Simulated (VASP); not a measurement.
# BaNi2P2 with PBEsol + U: from relaxation to properties, part 4 of 13

Aim: relax BaNi2P2, then compute properties on the relaxed cell. Left out of this account: 1 further run (bands with PBEsol + U: it shows nothing beyond the runs told). The start is a computed cell from the Materials Project.

VASP 6.6.1, plane waves and PAW; the level of theory is named at each step.

Still holding for the runs below: A U on the itinerant d states of such a compound is hard to justify; it moves the bands at the Fermi level.

So far. Step 3 (Magnetic order: antiferromagnetic within the cell): The energy lies +0.0 meV an atom from the first pattern, a difference of sampling, since both runs hold the same state. The moments fall under 0.1 μB, and the mesh shows no gap. Step 4 (Magnetic order: antiferromagnetic, q = (0, 0, 1/2)): The energy lies +0.2 meV an atom from the first pattern, a difference of sampling, since both runs hold the same state. The moments fall under 0.1 μB, and the mesh shows no gap.

## (5) Magnetic order: antiferromagnetic, q = (1/2, 1/2, 1/2)

Level of this step: PBEsol, DFT+U (Ni d 3 eV), spin-polarised from an antiferromagnetic start; plane waves and PAW (Ba_sv, Ni, P) (VASP).

Next, a pattern with opposite moments, which needs a doubled cell; q is given in the reciprocal vectors of the primitive cell.

The input, INCAR:

```
SYSTEM = BaNi2P2
PREC = Accurate
ENCUT = 400
EDIFF = 1E-06
NELM = 100
ISMEAR = 0
SIGMA = 0.05
LREAL = .FALSE.
ALGO = Normal
GGA = PS
NBANDS = 55
ISPIN = 2
MAGMOM = 0 0 1 -1 1 -1 0 0 0 0
LDAU = .TRUE.
LDAUTYPE = 2
LDAUL = -1 2 -1
LDAUU = 0 3 0
LDAUJ = 0 0 0
LDAUPRINT = 1
LASPH = .TRUE.
LMAXMIX = 4
LORBIT = 11
LWAVE = .FALSE.
LCHARG = .FALSE.
KPAR = 8
ISIF = 2
```

The input, POSCAR:

```
BaNi2P2
1.0
   -7.8189877684      0.0000000000      0.0000000000
   -3.9094938842      3.9094938842      0.0000000000
   -1.9547469421     -1.9547469421     -6.0411301560
Ba Ni P
2 4 4
Direct
    0.0000000000      0.0000000000      0.0000000000
    0.5000000000      0.0000000000      0.0000000000
    0.0000000000      0.2500000000      0.5000000000
    0.5000000000      0.2500000000      0.5000000000
    0.5000000000      0.7500000000      0.5000000000
    0.0000000000      0.7500000000      0.5000000000
    0.6607701300      0.3392298700      0.6784597400
    0.1607701300      0.3392298700      0.6784597400
    0.8392298700      0.6607701300      0.3215402600
    0.3392298700      0.6607701300      0.3215402600
```

The input, KPOINTS:

```
Automatic mesh
0
Gamma
6 6 6
0 0 0
```

The projector-augmented-wave data sets are Ba_sv, Ni and P (PBE family, release 64).

The run is started by

```bash
$ mpirun -np 8 vasp_std
```

The log of the run:

```text
[... set-up lines as in an earlier step ...]
 entering main loop
       N       E                     dE             d eps       ncg     rms          rms(c)
DAV:   1     0.608232744314E+03    0.60823E+03   -0.28666E+04 11440   0.125E+03
DAV:   2     0.151949506000E+02   -0.59304E+03   -0.55881E+03 11651   0.325E+02
DAV:   3    -0.544218634355E+02   -0.69617E+02   -0.66529E+02 13878   0.130E+02
DAV:   4    -0.578495694172E+02   -0.34277E+01   -0.33714E+01 15641   0.264E+01
DAV:   5    -0.580236523354E+02   -0.17408E+00   -0.17389E+00 17242   0.535E+00    0.298E+01
DAV:   6    -0.728502504351E+02   -0.14827E+02   -0.14915E+02 14474   0.147E+02    0.460E+01
DAV:   7    -0.533985004067E+02    0.19452E+02   -0.46108E+01 14748   0.876E+01    0.127E+01
DAV:   8    -0.526240036484E+02    0.77450E+00   -0.12081E+01 17252   0.312E+01    0.587E+00
DAV:   9    -0.527461850586E+02   -0.12218E+00   -0.21366E+00 17010   0.906E+00    0.299E+00
DAV:  10    -0.527432585600E+02    0.29265E-02   -0.29027E-01 14851   0.435E+00    0.131E+00
DAV:  11    -0.527479324726E+02   -0.46739E-02   -0.43502E-02 15766   0.182E+00    0.764E-01
DAV:  12    -0.527480199550E+02   -0.87482E-04   -0.77516E-03 16192   0.765E-01    0.185E-01
DAV:  13    -0.527485948463E+02   -0.57489E-03   -0.24299E-03 17318   0.415E-01    0.105E-01
DAV:  14    -0.527486340620E+02   -0.39216E-04   -0.38651E-04 13040   0.133E-01    0.744E-02
DAV:  15    -0.527486249281E+02    0.91339E-05   -0.11323E-04 16942   0.695E-02    0.265E-02
DAV:  16    -0.527486325307E+02   -0.76026E-05   -0.32684E-05 14491   0.465E-02    0.142E-02
DAV:  17    -0.527486338699E+02   -0.13392E-05   -0.21827E-06  9511   0.117E-02    0.851E-03
DAV:  18    -0.527486339720E+02   -0.10207E-06   -0.57182E-07  7630   0.819E-03
   1 F= -.52748634E+02 E0= -.52744119E+02  d E =-.902984E-02  mag=     0.0000
```

Run time: 3.5 min. Hardware: 8 MPI ranks of AMD EPYC 7R43, shared host; peak memory 5.5 GiB.

OUTCAR, selected parts (step 5):

```text
   k-points           NKPTS =     52   k-points in BZ     NKDIM =     52   number of bands    NBANDS=     55

   ENCUT  =  400.0 eV  29.40 Ry    5.42 a.u.  12.75  9.02 10.83*2*pi/ulx,y,z

   NELECT =      80.0000    total number of electrons

atom =   3  type =  2  l = 2

 onsite density matrix

spin component  1

  0.9023 -0.0000  0.0001  0.0000 -0.0000
 -0.0000  0.8556 -0.0000 -0.0003 -0.0000
  0.0001 -0.0000  0.8811 -0.0000  0.0000
  0.0000 -0.0003 -0.0000  0.8556 -0.0000
 -0.0000 -0.0000  0.0000 -0.0000  0.8166

spin component  2

  0.9022 -0.0000  0.0002  0.0000 -0.0000
 -0.0000  0.8556 -0.0000 -0.0003 -0.0000
  0.0002 -0.0000  0.8811 -0.0000  0.0000
  0.0000 -0.0003 -0.0000  0.8556 -0.0000
 -0.0000 -0.0000  0.0000 -0.0000  0.8166

 occupancies and eigenvectors

  o =  0.8166  v =  0.0000  0.0000  0.0000  0.0000  0.0000 -0.0000 -0.0000  0.0000  0.0000 -1.0000      0.0000  0.0000  0.0000  0.0000  0.0000  0.0000  0.0000  0.0000  0.0000  0.0000
  o =  0.8166  v =  0.0000  0.0000 -0.0000 -0.0000 -1.0000  0.0000  0.0000  0.0000  0.0000  0.0000      0.0000  0.0000  0.0000  0.0000  0.0000  0.0000  0.0000  0.0000  0.0000  0.0000
  o =  0.8553  v =  0.0000  0.0000  0.0000  0.0000  0.0000 -0.0000 -0.7071  0.0000 -0.7071  0.0000      0.0000  0.0000  0.0000  0.0000  0.0000  0.0000  0.0000  0.0000  0.0000  0.0000
  o =  0.8553  v =  0.0000  0.7071  0.0000  0.7071  0.0000  0.0000  0.0000  0.0000  0.0000  0.0000      0.0000  0.0000  0.0000  0.0000  0.0000  0.0000  0.0000  0.0000  0.0000  0.0000
  o =  0.8559  v =  0.0000  0.0000  0.0000  0.0000  0.0000  0.0000  0.7071 -0.0000 -0.7071 -0.0000      0.0000  0.0000  0.0000  0.0000  0.0000  0.0000  0.0000  0.0000  0.0000  0.0000
  o =  0.8559  v =  0.0000 -0.7071 -0.0000  0.7071 -0.0000  0.0000  0.0000  0.0000  0.0000  0.0000      0.0000  0.0000  0.0000  0.0000  0.0000  0.0000  0.0000  0.0000  0.0000  0.0000
  o =  0.8811  v =  0.0000  0.0000  0.0000  0.0000  0.0000  0.0075 -0.0000 -1.0000  0.0000 -0.0000      0.0000  0.0000  0.0000  0.0000  0.0000  0.0000  0.0000  0.0000  0.0000  0.0000
  o =  0.8811  v =  0.0065  0.0000 -1.0000 -0.0000  0.0000  0.0000  0.0000  0.0000  0.0000  0.0000      0.0000  0.0000  0.0000  0.0000  0.0000  0.0000  0.0000  0.0000  0.0000  0.0000
  o =  0.9022  v =  0.0000  0.0000  0.0000  0.0000  0.0000 -1.0000 -0.0000 -0.0075 -0.0000  0.0000      0.0000  0.0000  0.0000  0.0000  0.0000  0.0000  0.0000  0.0000  0.0000  0.0000
  o =  0.9023  v = -1.0000  0.0000 -0.0065 -0.0000  0.0000  0.0000  0.0000  0.0000  0.0000  0.0000      0.0000  0.0000  0.0000  0.0000  0.0000  0.0000  0.0000  0.0000  0.0000  0.0000

atom =   4  type =  2  l = 2

 onsite density matrix

spin component  1

  0.9022  0.0000  0.0002  0.0000 -0.0000
  0.0000  0.8556 -0.0000 -0.0003 -0.0000
  0.0002 -0.0000  0.8811  0.0000  0.0000
  0.0000 -0.0003  0.0000  0.8556 -0.0000
 -0.0000 -0.0000  0.0000 -0.0000  0.8166

spin component  2

  0.9023  0.0000  0.0001  0.0000 -0.0000
  0.0000  0.8556 -0.0000 -0.0003 -0.0000
  0.0001 -0.0000  0.8811  0.0000  0.0000
  0.0000 -0.0003  0.0000  0.8556 -0.0000
 -0.0000 -0.0000  0.0000 -0.0000  0.8166

 occupancies and eigenvectors

  o =  0.8166  v =  0.0000  0.0000 -0.0000 -0.0000  1.0000  0.0000  0.0000  0.0000  0.0000  0.0000      0.0000  0.0000  0.0000  0.0000  0.0000  0.0000  0.0000  0.0000  0.0000  0.0000
  o =  0.8166  v =  0.0000  0.0000  0.0000  0.0000  0.0000  0.0000  0.0000 -0.0000 -0.0000  1.0000      0.0000  0.0000  0.0000  0.0000  0.0000  0.0000  0.0000  0.0000  0.0000  0.0000
  o =  0.8553  v = -0.0000  0.7071  0.0000  0.7071  0.0000  0.0000  0.0000  0.0000  0.0000  0.0000      0.0000  0.0000  0.0000  0.0000  0.0000  0.0000  0.0000  0.0000  0.0000  0.0000
  o =  0.8553  v =  0.0000  0.0000  0.0000  0.0000  0.0000 -0.0000  0.7071 -0.0000  0.7071 -0.0000      0.0000  0.0000  0.0000  0.0000  0.0000  0.0000  0.0000  0.0000  0.0000  0.0000
[...]
o =  0.8553  v =  0.0000  0.7071  0.0000  0.7071  0.0000  0.0000  0.0000  0.0000  0.0000  0.0000      0.0000  0.0000  0.0000  0.0000  0.0000  0.0000  0.0000  0.0000  0.0000  0.0000
  o =  0.8553  v =  0.0000  0.0000  0.0000  0.0000  0.0000  0.0000 -0.7071 -0.0000 -0.7071  0.0000      0.0000  0.0000  0.0000  0.0000  0.0000  0.0000  0.0000  0.0000  0.0000  0.0000
  o =  0.8559  v =  0.0000  0.7071  0.0000 -0.7071 -0.0000  0.0000  0.0000  0.0000  0.0000  0.0000      0.0000  0.0000  0.0000  0.0000  0.0000  0.0000  0.0000  0.0000  0.0000  0.0000
  o =  0.8559  v =  0.0000  0.0000  0.0000  0.0000  0.0000  0.0000 -0.7071 -0.0000  0.7071  0.0000      0.0000  0.0000  0.0000  0.0000  0.0000  0.0000  0.0000  0.0000  0.0000  0.0000
  o =  0.8811  v =  0.0075  0.0000 -1.0000  0.0000 -0.0000  0.0000  0.0000  0.0000  0.0000  0.0000      0.0000  0.0000  0.0000  0.0000  0.0000  0.0000  0.0000  0.0000  0.0000  0.0000
  o =  0.8811  v =  0.0000  0.0000  0.0000  0.0000  0.0000  0.0065  0.0000 -1.0000 -0.0000  0.0000      0.0000  0.0000  0.0000  0.0000  0.0000  0.0000  0.0000  0.0000  0.0000  0.0000
  o =  0.9022  v = -1.0000  0.0000 -0.0075  0.0000 -0.0000  0.0000  0.0000  0.0000  0.0000  0.0000      0.0000  0.0000  0.0000  0.0000  0.0000  0.0000  0.0000  0.0000  0.0000  0.0000
  o =  0.9023  v =  0.0000  0.0000  0.0000  0.0000  0.0000 -1.0000  0.0000 -0.0065  0.0000  0.0000      0.0000  0.0000  0.0000  0.0000  0.0000  0.0000  0.0000  0.0000  0.0000  0.0000

 E-fermi :   6.1263

 spin component 1
 k-point     1 :       0.0000    0.0000    0.0000
  band No.  band energies     occupation
    ...
     37       4.7455      1.00000
     38       4.7456      1.00000
     39       5.0560      1.00000
     40       5.1459      1.00000
     41       5.1673      1.00000
     42       6.5798      0.00000
     43       8.0516      0.00000
     44       8.0524      0.00000
     45       8.7449      0.00000
     46       9.2987      0.00000
    ...

 k-point     2 :       0.1667    0.0000    0.0000
  band No.  band energies     occupation
    ...
     37       4.6602      1.00000
     38       5.0039      1.00000
     39       5.0909      1.00000
     40       5.1560      1.00000
     41       5.3784      1.00000
     42       6.5907      0.00000
     43       7.5124      0.00000
     44       8.2006      0.00000
     45       8.3944      0.00000
     46       9.5961      0.00000
    ...

  Total       -5.2184230     -5.2184230     -6.2707523      0.0322724      0.0000000     -0.0000000
  in kB      -45.2752229    -45.2752229    -54.4052694      0.2799964      0.0000000     -0.0000000
  external PRESSURE =     -48.3185717 kB  Pullay stress =       0.0000000 kB

 POSITION                                       TOTAL-FORCE (eV/Angst)
 -----------------------------------------------------------------------------------
      0.00000      0.00000      0.00000        -0.000000      0.000000      0.000000
     -3.90949      0.00000      0.00000        -0.000000      0.000000      0.000000
     -1.95475      0.00000     -3.02057         0.000000      0.000000      0.000000
     -5.86424      0.00000     -3.02057         0.000000     -0.000000      0.000000
     -7.81899      1.95475     -3.02057         0.000000     -0.000000      0.000000
     -3.90949      1.95475     -3.02057         0.000000     -0.000000      0.000000
     -7.81899     -0.00000     -4.09866         0.000000     -0.000000      0.421279
     -3.90949     -0.00000     -4.09866        -0.000000     -0.000000      0.421279
     -9.77373      1.95475     -1.94247        -0.000000      0.000000     -0.421279
     -5.86424      1.95475     -1.94247        -0.000000      0.000000     -0.421279
 -----------------------------------------------------------------------------------
    total drift:                               -0.000000     -0.000000     -0.000000

  FREE ENERGIE OF THE ION-ELECTRON SYSTEM (eV)
  ---------------------------------------------------
  free  energy   TOTEN  =       -52.7486339720 eV

  energy  without entropy=      -52.7396041297  energy(sigma->0) =      -52.74411905

 magnetization (x)
# of ion       s       p       d       tot
------------------------------------------
    1        0.000   0.000   0.000   0.000
    2        0.000   0.000   0.000   0.000
    3        0.000   0.000   0.000   0.000
    4       -0.000  -0.000  -0.000  -0.000
    5        0.000   0.000   0.000   0.000
    6       -0.000  -0.000  -0.000  -0.000
    7        0.000   0.000   0.000   0.000
    8        0.000   0.000   0.000   0.000
    9        0.000   0.000   0.000   0.000
   10        0.000   0.000   0.000   0.000
--------------------------------------------------
tot          0.000   0.000   0.000   0.000

[... 15 further parts left out ...]
```

Numbers from this step:

```
SCF cycles              : 18
irreducible k-points    : 52
symmetry operations     : 8
free energy (TOTEN)     : -52.7486 eV
energy at zero smearing : -52.7441 eV
Fermi energy            : 6.126 eV
pressure                : -4.832 GPa
```

Force by atom:

```csv
atom,x (eV/Å),y (eV/Å),z (eV/Å),size
Ba1,0.000,0.000,0.000,0.000
Ba2,0.000,0.000,0.000,0.000
Ni3,0.000,0.000,0.000,0.000
Ni4,0.000,0.000,0.000,0.000
Ni5,0.000,0.000,0.000,0.000
Ni6,0.000,0.000,0.000,0.000
P7,0.000,0.000,0.421,0.421
P8,0.000,0.000,0.421,0.421
P9,0.000,0.000,-0.421,0.421
P10,0.000,0.000,-0.421,0.421
```

The energy lies -0.6 meV an atom from the first pattern, a difference of sampling, since both runs hold the same state. The moments fall under 0.1 μB, and the mesh shows no gap.

[end of part 4 of 13]

[Lines on the potential files, build, host, timing and source positions are cut from VASP's logs without a mark.]

[Logs are printed without paths, hosts, clocks, repeated set-up lines and the standing remarks that a program may print on its own settings, such as how far it seeks lower states.]

[Hosts, paths, dates, database ids (printed as entryN), source tags and the programs' standing remarks are cut or masked in the printed files.]

[A measured line is paired with the nearest computed mode of its activity, which favours agreement.]

[In band tables of VASP the shares of atoms and orbitals are scaled to a sum of 1 inside the atoms' spheres.]
